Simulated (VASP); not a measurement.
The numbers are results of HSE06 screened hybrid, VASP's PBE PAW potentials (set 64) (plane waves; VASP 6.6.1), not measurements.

Input for VASP

File KPOINTS:
```
Automatic mesh
0
Gamma
1 1 1
0 0 0
```

**INCAR**
```
AEXX = 0.25
ALGO = Normal
EDIFF = 1E-5
ENCUT = 400
GGA = PE
HFSCREEN = 0.2
ISIF = 0
ISMEAR = 0
ISPIN = 2
ISYM = 0
LASPH = .TRUE.
LCHARG = .FALSE.
LHFCALC = .TRUE.
LMAXMIX = 4
LORBIT = 10
LREAL = Auto
LWAVE = .FALSE.
MAGMOM = 63*0.0476
NELECT = 253.0
NELM = 50
NELMIN = 4
NUPDOWN = 3
PREC = Normal
PRECFOCK = Fast
SIGMA = 0.05
SYSTEM = Al32As31
```

**POSCAR**
```
Al32As31
1
   11.4648462108     0.0000000000     0.0000000000
    0.0000000000    11.4648462108     0.0000000000
    0.0000000000     0.0000000000    11.4648462108
Al As
32 31
Direct
  0.4986949590   0.0006024854   0.0004633910
  0.7500863595   0.2502562982   0.9993199696
  0.7501855156   0.9991554403   0.2501164318
  0.0000172791   0.9999845524   0.9999249548
  0.2508039960   0.2487890276   0.0006350209
  0.5001224095   0.4999462016   0.9993261676
  0.7513333227   0.7496752923   0.0004414715
  0.2502714827   0.0004395558   0.2485989802
  0.4988923272   0.2482382729   0.2494442565
  0.7502087780   0.5005135707   0.2510391285
  0.5004165868   0.9993112343   0.5004786157
  0.7501733278   0.2517876968   0.4986513750
  0.7510469365   0.0010592116   0.7493034556
  0.9993490176   0.5010960512   0.0007655079
  0.2499551829   0.7499714954   0.9999709134
  0.0006974180   0.2500629860   0.2498750633
  0.2490862727   0.4999665217   0.2500342624
  0.5000149078   0.7509015414   0.2499040662
  0.9996168172   0.0005234206   0.5013541442
  0.2489975443   0.2502278590   0.5002819907
  0.4996061030   0.5015406485   0.5012290408
  0.7502163654   0.7513262485   0.5001667187
  0.2500031936   0.9999947173   0.7501050341
  0.5003355644   0.2498249497   0.7505096077
  0.7502234673   0.4999642896   0.7512207244
  0.9998627607   0.7498261779   0.2486377254
  0.0011538403   0.5001449396   0.5002487033
  0.2504914539   0.7497483348   0.5014285075
  0.9997201591   0.2487100726   0.7499746761
  0.2505219402   0.5013140473   0.7496899701
  0.4986551899   0.7497967585   0.7500489075
  0.0001211619   0.7501393319   0.7501661796
  0.6263705634   0.1261590599   0.1262238250
  0.8732728312   0.3740475978   0.1267422269
  0.8737942442   0.1263153404   0.3738447490
  0.1248383017   0.1251268984   0.1249392990
  0.3765016618   0.3761723038   0.1266620563
  0.6240010981   0.6236519617   0.1264090553
  0.8750443977   0.8751979431   0.1250325037
  0.3758614009   0.1258497100   0.3767443875
  0.8742136315   0.6242858489   0.3765548811
  0.6244000436   0.1272421302   0.6228625682
  0.8740655042   0.3763448708   0.6240054263
  0.8748473407   0.1251232029   0.8753312767
  0.1251836166   0.6249327537   0.1250311573
  0.3749687727   0.8749058338   0.1249591532
  0.1249501929   0.3749884227   0.3749522164
  0.3760563369   0.6239133556   0.3737756881
  0.6249636403   0.8751096435   0.3750172470
  0.1251545852   0.1250338178   0.6251124497
  0.3762813597   0.3740023943   0.6238463103
  0.6265605283   0.6243388583   0.6243325438
  0.8750875158   0.8751594188   0.6252431965
  0.3751680463   0.1251445470   0.8747187298
  0.6249251750   0.3749008536   0.8750608266
  0.8751469301   0.6250668244   0.8750415112
  0.1251376413   0.8751397537   0.3751015496
  0.1250613600   0.6251683651   0.6251715344
  0.3751194669   0.8752371036   0.6251083764
  0.1251940071   0.3750895430   0.8752978892
  0.3750711463   0.6248803425   0.8753589077
  0.6250858689   0.8753177790   0.8750864436
  0.1250671503   0.8750392905   0.8750700526
```

POTCAR, in this order: Al As (PBE.64 set). Program: vasp_gam. Read from the step before: WAVECAR.

The run wrote:

**OUTCAR**
```
 ion  position               nearest neighbor table
   1  0.499  0.001  0.000-  54 2.47  46 2.48  62 2.50  33 2.51
   2  0.750  0.250  0.999-  44 2.47  55 2.48  34 2.48  33 2.48
   3  0.750  0.999  0.250-  39 2.47  49 2.48  35 2.48  33 2.48
   4  0.000  1.000  1.000-  63 2.48  39 2.48  44 2.48  36 2.48
   5  0.251  0.249  0.001-  54 2.48  36 2.48  60 2.50  37 2.51
   6  0.500  0.500  0.999-  61 2.48  55 2.48  38 2.48  37 2.48
   7  0.751  0.750  0.000-  56 2.47  39 2.47  62 2.50  38 2.51
   8  0.250  0.000  0.249-  36 2.47  46 2.47  57 2.50  40 2.51
   9  0.499  0.248  0.249-  40 2.47  33 2.47  37 2.47
  10  0.750  0.501  0.251-  41 2.47  34 2.47  38 2.48
  11  0.500  0.999  0.500-  59 2.48  49 2.48  42 2.48  40 2.48
  12  0.750  0.252  0.499-  43 2.47  35 2.47  42 2.48
  13  0.751  0.001  0.749-  44 2.47  53 2.48  62 2.50  42 2.51
  14  0.999  0.501  0.001-  56 2.47  45 2.48  60 2.50  34 2.51
  15  0.250  0.750  1.000-  61 2.48  63 2.48  45 2.48  46 2.48
  16  0.001  0.250  0.250-  36 2.48  47 2.48  34 2.48  35 2.48
  17  0.249  0.500  0.250-  45 2.47  47 2.48  37 2.48  48 2.48
  18  0.500  0.751  0.250-  46 2.48  49 2.48  38 2.48  48 2.48
  19  1.000  0.001  0.501-  53 2.47  50 2.47  57 2.50  35 2.51
  20  0.249  0.250  0.500-  50 2.47  47 2.48  51 2.48  40 2.48
  21  0.500  0.502  0.501-  52 2.47  48 2.47  51 2.47
  22  0.750  0.751  0.500-  53 2.47  49 2.48  41 2.48  52 2.48
  23  0.250  1.000  0.750-  63 2.48  59 2.48  50 2.48  54 2.48
  24  0.500  0.250  0.751-  54 2.48  55 2.48  42 2.48  51 2.48
  25  0.750  0.500  0.751-  56 2.47  55 2.48  43 2.48  52 2.48
  26  1.000  0.750  0.249-  39 2.47  45 2.47  57 2.50  41 2.51
  27  0.001  0.500  0.500-  58 2.47  47 2.48  43 2.48  41 2.48
  28  0.250  0.750  0.501-  58 2.47  59 2.47  57 2.50  48 2.51
  29  1.000  0.249  0.750-  44 2.47  50 2.48  60 2.50  43 2.51
  30  0.251  0.501  0.750-  61 2.47  58 2.47  60 2.50  51 2.51
  31  0.499  0.750  0.750-  61 2.47  59 2.48  62 2.50  52 2.51
  32  0.000  0.750  0.750-  63 2.48  58 2.48  56 2.48  53 2.48
  33  0.626  0.126  0.126-   9 2.47   3 2.48   2 2.48   1 2.51
  34  0.873  0.374  0.127-  10 2.47   2 2.48  16 2.48  14 2.51
  35  0.874  0.126  0.374-  12 2.47   3 2.48  16 2.48  19 2.51
  36  0.125  0.125  0.125-   8 2.47   5 2.48  16 2.48   4 2.48
  37  0.377  0.376  0.127-   9 2.47  17 2.48   6 2.48   5 2.51
  38  0.624  0.624  0.126-  10 2.48   6 2.48  18 2.48   7 2.51
  39  0.875  0.875  0.125-  26 2.47   7 2.47   3 2.47   4 2.48
  40  0.376  0.126  0.377-   9 2.47  20 2.48  11 2.48   8 2.51
  41  0.874  0.624  0.377-  10 2.47  22 2.48  27 2.48  26 2.51
  42  0.624  0.127  0.623-  24 2.48  11 2.48  12 2.48  13 2.51
  43  0.874  0.376  0.624-  12 2.47  27 2.48  25 2.48  29 2.51
  44  0.875  0.125  0.875-  29 2.47   2 2.47  13 2.47   4 2.48
  45  0.125  0.625  0.125-  26 2.47  17 2.47  14 2.48  15 2.48
  46  0.375  0.875  0.125-   8 2.47   1 2.48  18 2.48  15 2.48
  47  0.125  0.375  0.375-  17 2.48  20 2.48  27 2.48  16 2.48
  48  0.376  0.624  0.374-  21 2.47  17 2.48  18 2.48  28 2.51
  49  0.625  0.875  0.375-   3 2.48  22 2.48  11 2.48  18 2.48
  50  0.125  0.125  0.625-  19 2.47  20 2.47  29 2.48  23 2.48
  51  0.376  0.374  0.624-  21 2.47  20 2.48  24 2.48  30 2.51
  52  0.627  0.624  0.624-  21 2.47  22 2.48  25 2.48  31 2.51
  53  0.875  0.875  0.625-  22 2.47  19 2.47  13 2.48  32 2.48
  54  0.375  0.125  0.875-   1 2.47   5 2.48  24 2.48  23 2.48
  55  0.625  0.375  0.875-   2 2.48   6 2.48  25 2.48  24 2.48
  56  0.875  0.625  0.875-   7 2.47  25 2.47  14 2.47  32 2.48
  57  0.125  0.875  0.375-   8 2.50  26 2.50  28 2.50  19 2.50
  58  0.125  0.625  0.625-  28 2.47  30 2.47  27 2.47  32 2.48
  59  0.375  0.875  0.625-  28 2.47  31 2.48  11 2.48  23 2.48
  60  0.125  0.375  0.875-  30 2.50  29 2.50   5 2.50  14 2.50
  61  0.375  0.625  0.875-  30 2.47  31 2.47   6 2.48  15 2.48
  62  0.625  0.875  0.875-  31 2.50   1 2.50   7 2.50  13 2.50
  63  0.125  0.875  0.875-  32 2.48   4 2.48  23 2.48  15 2.48
 Subroutine IBZKPT returns following result:
 Found      1 irreducible k-points:

 Following reciprocal coordinates:
            Coordinates               Weight
  0.000000  0.000000  0.000000      1.000000
 Subroutine IBZKPT_HF returns following result:
   k-points           NKPTS =      1   k-points in BZ     NKDIM =      1   number of bands    NBANDS=    159
   number of dos      NEDOS =    301   number of ions     NIONS =     63
   total plane-waves  NPLWV = 175616
   dimension x,y,z NGX =    56 NGY =   56 NGZ =   56
...
```

OSZICAR:
```
       N       E                     dE             d eps       ncg     rms          rms(c)
DAV:   1    -0.328421934683E+03   -0.32842E+03   -0.21802E+01   735   0.989E+00    0.446E+01
DAV:   2    -0.328582816038E+03   -0.16088E+00   -0.68473E-01   750   0.181E+00    0.336E+01
DAV:   3    -0.328551525318E+03    0.31291E-01   -0.18775E-02   726   0.301E-01    0.205E+01
DAV:   4    -0.328539354888E+03    0.12170E-01   -0.55045E-03   696   0.141E-01    0.122E+01
DAV:   5    -0.328535280898E+03    0.40740E-02   -0.16664E-03   717   0.745E-02    0.725E+00
DAV:   6    -0.328533872121E+03    0.14088E-02   -0.44566E-04   717   0.399E-02    0.426E+00
DAV:   7    -0.328533397516E+03    0.47461E-03   -0.14759E-04   702   0.237E-02    0.246E+00
DAV:   8    -0.328533249400E+03    0.14812E-03   -0.48834E-05   567   0.141E-02    0.141E+00
DAV:   9    -0.328533209964E+03    0.39436E-04   -0.17011E-05   378   0.941E-03    0.823E-01
DAV:  10    -0.328533202681E+03    0.72827E-05   -0.92416E-06   342   0.718E-03
   1 F= -.32853320E+03 E0= -.32853320E+03  d E =-.551199E-11  mag=     3.0000
```

OUTCAR:
```
------------------------ aborting loop because EDIFF is reached ----------------------------------------
  volume of cell :     1506.97
      direct lattice vectors                 reciprocal lattice vectors
    11.464846211  0.000000000  0.000000000     0.087223150  0.000000000  0.000000000
     0.000000000 11.464846211  0.000000000     0.000000000  0.087223150  0.000000000
     0.000000000  0.000000000 11.464846211     0.000000000  0.000000000  0.087223150
  FREE ENERGIE OF THE ION-ELECTRON SYSTEM (eV)
  ---------------------------------------------------
  free  energy   TOTEN  =      -328.5332026812 eV

  energy  without entropy=     -328.5332026812  energy(sigma->0) =     -328.53320268

  exchange ACFDT corr.  =         0.00000000  see jH, gK, PRB 81, 115126

 total charge

# of ion       s       p       d       tot
------------------------------------------
    1        0.451   0.370   0.000   0.821
    2        0.445   0.378   0.000   0.823
    3        0.445   0.377   0.000   0.823
    4        0.446   0.375   0.000   0.821
    5        0.451   0.370   0.000   0.820
    6        0.445   0.377   0.000   0.823
    7        0.451   0.370   0.000   0.821
    8        0.451   0.370   0.000   0.821
    9        0.477   0.332   0.000   0.809
   10        0.477   0.330   0.000   0.807
   11        0.445   0.377   0.000   0.823
   12        0.477   0.329   0.000   0.806
   13        0.451   0.369   0.000   0.820
   14        0.451   0.370   0.000   0.821
   15        0.446   0.375   0.000   0.821
   16        0.445   0.377   0.000   0.823
   17        0.445   0.378   0.000   0.823
   18        0.445   0.377   0.000   0.822
   19        0.451   0.370   0.000   0.821
   20        0.445   0.377   0.000   0.823
   21        0.477   0.331   0.000   0.808
   22        0.445   0.377   0.000   0.822
   23        0.446   0.375   0.000   0.821
   24        0.445   0.377   0.000   0.823
   25        0.445   0.377   0.000   0.822
   26        0.451   0.370   0.000   0.821
   27        0.445   0.377   0.000   0.822
   28        0.451   0.370   0.000   0.821
   29        0.451   0.370   0.000   0.821
   30        0.451   0.370   0.000   0.821
   31        0.451   0.370   0.000   0.821
   32        0.446   0.375   0.000   0.821
   33        1.211   1.694   0.026   2.931
   34        1.211   1.693   0.026   2.930
   35        1.211   1.692   0.026   2.929
   36        1.206   1.712   0.026   2.944
   37        1.210   1.693   0.026   2.930
   38        1.211   1.692   0.026   2.929
   39        1.206   1.712   0.026   2.945
   40        1.211   1.693   0.026   2.930
   41        1.211   1.693   0.026   2.930
   42        1.211   1.692   0.026   2.929
   43        1.211   1.692   0.026   2.929
   44        1.206   1.712   0.026   2.944
   45        1.206   1.712   0.026   2.944
   46        1.206   1.712   0.026   2.944
   47        1.202   1.715   0.026   2.944
   48        1.210   1.693   0.026   2.930
   49        1.202   1.715   0.026   2.943
   50        1.206   1.712   0.026   2.944
   51        1.211   1.693   0.026   2.930
   52        1.211   1.693   0.026   2.930
   53        1.206   1.712   0.026   2.944
   54        1.206   1.712   0.026   2.944
   55        1.202   1.715   0.026   2.944
   56        1.206   1.712   0.026   2.944
   57        1.212   1.683   0.026   2.921
   58        1.206   1.712   0.026   2.945
   59        1.206   1.712   0.026   2.944
   60        1.212   1.682   0.025   2.920
   61        1.206   1.712   0.026   2.945
   62        1.212   1.682   0.026   2.920
   63        1.203   1.711   0.026   2.940
--------------------------------------------------
tot         51.890  64.550   0.812 117.253

 magnetization (x)

# of ion       s       p       d       tot
------------------------------------------
    1        0.001   0.007   0.000   0.008
    2       -0.000   0.008   0.000   0.008
    3       -0.000   0.008   0.000   0.008
    4        0.000   0.008   0.000   0.008
    5        0.001   0.007   0.000   0.008
    6       -0.000   0.008   0.000   0.008
    7        0.001   0.007   0.000   0.008
    8        0.001   0.007   0.000   0.008
    9        0.002   0.005   0.000   0.007
   10        0.002   0.005   0.000   0.007
   11       -0.000   0.008   0.000   0.008
   12        0.003   0.005   0.000   0.008
   13        0.001   0.007   0.000   0.008
   14        0.001   0.007   0.000   0.008
   15        0.000   0.008   0.000   0.008
   16       -0.000   0.008   0.000   0.007
   17       -0.000   0.008   0.000   0.008
   18       -0.000   0.008   0.000   0.008
   19        0.001   0.007   0.000   0.008
   20       -0.000   0.008   0.000   0.008
   21        0.002   0.005   0.000   0.007
   22       -0.000   0.008   0.000   0.008
...
```
(Selected blocks of OUTCAR.)

The cell is charged, with a uniform compensating background. The supercell is sampled at Γ alone, which is coarse: total energies, pressure and levels can be off, energies of defects by several tenths of an eV.

The cell is a supercell with a defect, built from AlAs (zinc blende): vac_As, charge -2. NUPDOWN = 3 forces a high-spin state with three unpaired electrons, which needn't be the ground state. The Al atoms next to the vacancy (9, 10, 12 and 21) carry no larger moments than the other Al atoms, so the unpaired electrons are spread over the cell in states like the host's conduction band. The energy is thus not that of a vacancy that holds all its extra electrons in localised levels. The cell's shape comes from a PBE relaxation.
